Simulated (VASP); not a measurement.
Calculation: r2SCAN meta-GGA, VASP's PBE PAW potentials (set 64) (plane waves; VASP).

VASP ran on this input.

**INCAR**
```
# general
SYSTEM =HfO2
PREC   =Accurate
ENCUT  =530
LREAL  =.False.
LASPH  =.True.

# electronic loop
EDIFF  =1E-6   # SCF stop (eV)
NELM   =100
ALGO   =Normal
LMAXMIX=6   # l cut-off of mixed one-centre charges
LMIXTAU=.True.

# smearing
ISMEAR =0
SIGMA  =0.05

# functional
METAGGA=R2SCAN

# ions
IBRION =2   # conjugate gradients
NSW    =60   # most ionic steps
ISIF   =3
EDIFFG =-0.02

# output
LWAVE  =.False.
LCHARG =.False.
```

File POSCAR:
```
HfO2
1
   -0.0000000000     2.5104730944     2.5104730944
    2.5104730944     0.0000000000     2.5104730944
    2.5104730944     2.5104730944    -0.0000000000
Hf O
1 2
Direct
  0.0000000000   0.0000000000   0.0000000000
  0.2500000000   0.2500000000   0.2500000000
  0.7500000000   0.7500000000   0.7500000000
```

File KPOINTS:
```
Regular mesh
0
G
  7 7 7
```

POTCAR, in this order: Hf_pv O (PBE.64 set). Program: vasp_std.

Output of the run:

**OSZICAR**
```
       N       E                     dE             d eps       ncg     rms          rms(c)
DAV:   1     0.641682711405E+02    0.64168E+02   -0.13383E+04   600   0.151E+03
DAV:   2    -0.766675219678E+02   -0.14084E+03   -0.13847E+03   775   0.338E+02
DAV:   3    -0.805639774638E+02   -0.38965E+01   -0.38938E+01   796   0.552E+01
DAV:   4    -0.805844661046E+02   -0.20489E-01   -0.20488E-01   747   0.436E+00
DAV:   5    -0.805846497548E+02   -0.18365E-03   -0.18365E-03   768   0.369E-01    0.551E+01
DAV:   6    -0.680566932480E+02    0.12528E+02   -0.16336E+01   677   0.324E+01    0.422E+01
DAV:   7    -0.696335436222E+02   -0.15769E+01   -0.26825E+00   698   0.146E+01    0.248E+01
DAV:   8    -0.663919494939E+02    0.32416E+01   -0.17855E+00   600   0.155E+01    0.356E+00
DAV:   9    -0.683626429025E+02   -0.19707E+01   -0.75600E-01   600   0.104E+01    0.559E+00
DAV:  10    -0.686450658330E+02   -0.28242E+00   -0.78491E-01   677   0.787E+00    0.255E+00
DAV:  11    -0.685470679376E+02    0.97998E-01   -0.44602E-02   733   0.195E+00    0.113E+00
DAV:  12    -0.685440582265E+02    0.30097E-02   -0.72776E-03   705   0.846E-01    0.752E-01
DAV:  13    -0.685505895062E+02   -0.65313E-02   -0.68669E-03   670   0.710E-01    0.359E-01
DAV:  14    -0.685500292523E+02    0.56025E-03   -0.79426E-04   684   0.261E-01    0.312E-01
DAV:  15    -0.685506865791E+02   -0.65733E-03   -0.12401E-03   733   0.270E-01    0.439E-02
DAV:  16    -0.685506990496E+02   -0.12470E-04   -0.49406E-05   691   0.703E-02    0.170E-02
DAV:  17    -0.685507054975E+02   -0.64479E-05   -0.10093E-05   677   0.323E-02    0.869E-03
DAV:  18    -0.685507083432E+02   -0.28457E-05   -0.88475E-07   545   0.134E-02    0.416E-03
DAV:  19    -0.685507079183E+02    0.42485E-06   -0.30602E-07   363   0.537E-03
   1 F= -.68550708E+02 E0= -.68550708E+02  d E =-.685507E+02
       N       E                     dE             d eps       ncg     rms          rms(c)
DAV:   1    -0.685892273373E+02   -0.38519E-01   -0.10910E+00   663   0.103E+01    0.350E+00
DAV:   2    -0.685527839007E+02    0.36443E-01   -0.16200E-01   621   0.316E+00    0.984E-01
DAV:   3    -0.685491555800E+02    0.36283E-02   -0.69784E-03   720   0.785E-01    0.693E-01
DAV:   4    -0.685479573310E+02    0.11982E-02   -0.33980E-03   754   0.557E-01    0.413E-01
DAV:   5    -0.685432625484E+02    0.46948E-02   -0.23460E-03   600   0.674E-01    0.167E-01
DAV:   6    -0.685481014516E+02   -0.48389E-02   -0.97976E-04   614   0.441E-01    0.125E-01
DAV:   7    -0.685481784278E+02   -0.76976E-04   -0.81415E-05   656   0.116E-01    0.263E-02
DAV:   8    -0.685481503062E+02    0.28122E-04   -0.82074E-06   712   0.345E-02    0.329E-02
DAV:   9    -0.685481818152E+02   -0.31509E-04   -0.57196E-06   628   0.307E-02    0.187E-02
DAV:  10    -0.685481883075E+02   -0.64923E-05   -0.16574E-06   553   0.141E-02    0.220E-02
DAV:  11    -0.685481881039E+02    0.20364E-06   -0.13861E-07   349   0.371E-03
   2 F= -.68548188E+02 E0= -.68548188E+02  d E =0.251981E-02
       N       E                     dE             d eps       ncg     rms          rms(c)
DAV:   1    -0.685679580284E+02   -0.19770E-01   -0.40512E-01   670   0.633E+00    0.211E+00
DAV:   2    -0.685541723347E+02    0.13786E-01   -0.59165E-02   635   0.192E+00    0.591E-01
DAV:   3    -0.685527781241E+02    0.13942E-02   -0.25154E-03   719   0.480E-01    0.418E-01
DAV:   4    -0.685522624022E+02    0.51572E-03   -0.12085E-03   747   0.335E-01    0.252E-01
DAV:   5    -0.685512555813E+02    0.10068E-02   -0.75756E-04   600   0.367E-01    0.113E-01
DAV:   6    -0.685523119191E+02   -0.10563E-02   -0.26641E-04   614   0.213E-01    0.617E-02
DAV:   7    -0.685523487459E+02   -0.36827E-04   -0.32284E-05   628   0.760E-02    0.162E-02
DAV:   8    -0.685523427552E+02    0.59907E-05   -0.32705E-06   716   0.217E-02    0.198E-02
DAV:   9    -0.685523502158E+02   -0.74607E-05   -0.27193E-06   566   0.200E-02    0.107E-02
DAV:  10    -0.685523513366E+02   -0.11207E-05   -0.61682E-07   461   0.859E-03    0.139E-02
DAV:  11    -0.685523513424E+02   -0.58192E-08   -0.57553E-08   328   0.229E-03
   3 F= -.68552351E+02 E0= -.68552351E+02  d E =-.164342E-02
```

OUTCAR:
```
------------------------ aborting loop because EDIFF is reached ----------------------------------------
  FORCE on cell =-STRESS in cart. coord.  units (eV):
  Direction    XX          YY          ZZ          XY          YZ          ZX
  --------------------------------------------------------------------------------------
  Total       -0.0178384     -0.0178384     -0.0178384      0.0000000      0.0000000     -0.0000000
  in kB       -0.8960933     -0.8960933     -0.8960933      0.0000000      0.0000000     -0.0000000
  external PRESSURE =      -0.8960933 kB  Pullay stress =       0.0000000 kB
  volume of cell :       31.89
      direct lattice vectors                 reciprocal lattice vectors
    -0.000000000  2.517063462  2.517063462    -0.198644177  0.198644177  0.198644177
     2.517063462 -0.000000000  2.517063462     0.198644177 -0.198644177  0.198644177
     2.517063462  2.517063462  0.000000000     0.198644177  0.198644177 -0.198644177
 POSITION                                       TOTAL-FORCE (eV/Angst)
 -----------------------------------------------------------------------------------
     -0.00000      0.00000      0.00000         0.000000      0.000000      0.000000
      1.25853      1.25853      1.25853        -0.000000     -0.000000     -0.000000
      3.77560      3.77560      3.77560         0.000000      0.000000      0.000000
 -----------------------------------------------------------------------------------
    total drift:                                0.000000      0.000000      0.000000
  FREE ENERGIE OF THE ION-ELECTRON SYSTEM (eV)
  ---------------------------------------------------
  free  energy   TOTEN  =       -68.5523513424 eV

  energy  without entropy=      -68.5523513424  energy(sigma->0) =      -68.55235134

 reached required accuracy - stopping structural energy minimisation
```
(Selected blocks of OUTCAR.)

**CONTCAR**
```
HfO2
   1.00000000000000
    -0.0000000000000000    2.5170634619406580    2.5170634619406580
     2.5170634619406580   -0.0000000000000000    2.5170634619406580
     2.5170634619406580    2.5170634619406580    0.0000000000000000
  Hf              O
     1     2
Direct
     0.0000000000000000    0.0000000000000000    0.0000000000000000
     0.2500000000000000    0.2500000000000000    0.2500000000000000
     0.7500000000000000    0.7500000000000000    0.7500000000000000
```

File OUTCAR:
```
 val. band max:        3.9962555554   @ k =  -0.4286   0.4286   0.0000

 cond. band min:       8.5517560975   @ k =   0.4286   0.4286   0.0000


 Fermi energy:         4.3122403984

 k-point     1 :       0.0000    0.0000    0.0000
  band No.  band energies     occupation
      1     -26.4619      2.00000
      2     -26.4619      2.00000
      3     -26.4619      2.00000
      4     -15.7710      2.00000
      5     -12.6621      2.00000
      6      -1.4830      2.00000
      7      -1.4830      2.00000
      8      -1.4830      2.00000
      9       3.4456      2.00000
     10       3.4456      2.00000
     11       3.4456      2.00000
     12       8.5531      0.00000
     13       8.5531      0.00000
     14      10.7331      0.00000
     15      15.3696      0.00000

 k-point     2 :       0.1429    0.0000    0.0000
  band No.  band energies     occupation
      1     -26.5605      2.00000
      2     -26.4722      2.00000
      3     -26.4722      2.00000
      4     -15.4887      2.00000
      5     -12.8848      2.00000
      6      -1.2805      2.00000
      7      -1.2805      2.00000
      8      -0.9277      2.00000
      9       2.8760      2.00000
     10       3.0906      2.00000
     11       3.0906      2.00000
     12       8.9112      0.00000
     13       8.9112      0.00000
     14      11.4670      0.00000
     15      14.4692      0.00000

 k-point     3 :       0.2857    0.0000    0.0000
  band No.  band energies     occupation
      1     -26.7703      2.00000
      2     -26.4951      2.00000
      3     -26.4951      2.00000
      4     -14.8882      2.00000
      5     -13.2702      2.00000
      6      -0.8112      2.00000
      7      -0.8112      2.00000
      8       0.2620      2.00000
      9       1.8303      2.00000
     10       2.5014      2.00000
     11       2.5014      2.00000
     12       9.3395      0.00000
     13       9.3395      0.00000
     14      11.7210      0.00000
     15      14.3646      0.00000
...
```

Unless said otherwise, spin-orbit coupling is left out, though it shifts the bands of the heavy elements here.

The compound is HfO2 in the fluorite structure, the high-temperature cubic form, which is unstable at 0 K; the monoclinic form is the stable one. This run relaxes it. Symmetry was kept, so distortions that lower it aren't found. The start is the result of an earlier pass.
